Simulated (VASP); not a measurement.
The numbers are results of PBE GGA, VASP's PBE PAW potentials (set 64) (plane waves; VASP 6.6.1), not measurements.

A VASP calculation is set up with these files.

File POSCAR:
```
HgSe
1.0
  0.0000000000   3.0719592516   3.0719592516
  3.0719592516   0.0000000000   3.0719592516
  3.0719592516   3.0719592516   0.0000000000
Hg Se
1 1
Cart
  6.1439185032   6.1439185032   6.1439185032
  1.5359796258   1.5359796258   1.5359796258
```

**KPOINTS**
```
Automatic mesh
0
Gamma
10 10 10
0 0 0
```

### INCAR
```
IBRION = 2
ALGO = Normal
NSW = 30
NELM = 100   # most electronic steps
EDIFF = 1E-7   # SCF stop (eV)
ISMEAR = 1
ENCUT = 480   # plane-wave cut-off (eV)
SYSTEM = HgSe
LASPH = .True.
PREC = Accurate
LMAXMIX = 6   # l cut-off of mixed one-centre charges
LWAVE = .False.
GGA = PE
LREAL = .False.   # projection in real space or not
EDIFFG = -0.01
SIGMA = 0.1   # width (eV)
LCHARG = .False.
ISIF = 2   # forces and stress, cell fixed
```

POTCAR, in this order: Hg Se (PBE.64 set). Program: vasp_std.

**Question.** What will the output report for the number of irreducible k-points (NKPTS), number of bands (NBANDS), largest plane-wave count, number of space-group operations, FFT grid (NGX, NGY, NGZ)?

**Answer.** 
number of irreducible k-points (NKPTS): 47
number of bands (NBANDS): 13
largest plane-wave count: 1411
number of space-group operations: 24
FFT grid (NGX, NGY, NGZ): 32 × 32 × 32

The compound is HgSe in the zinc blende structure. This cell was strained or had an atom moved on purpose.
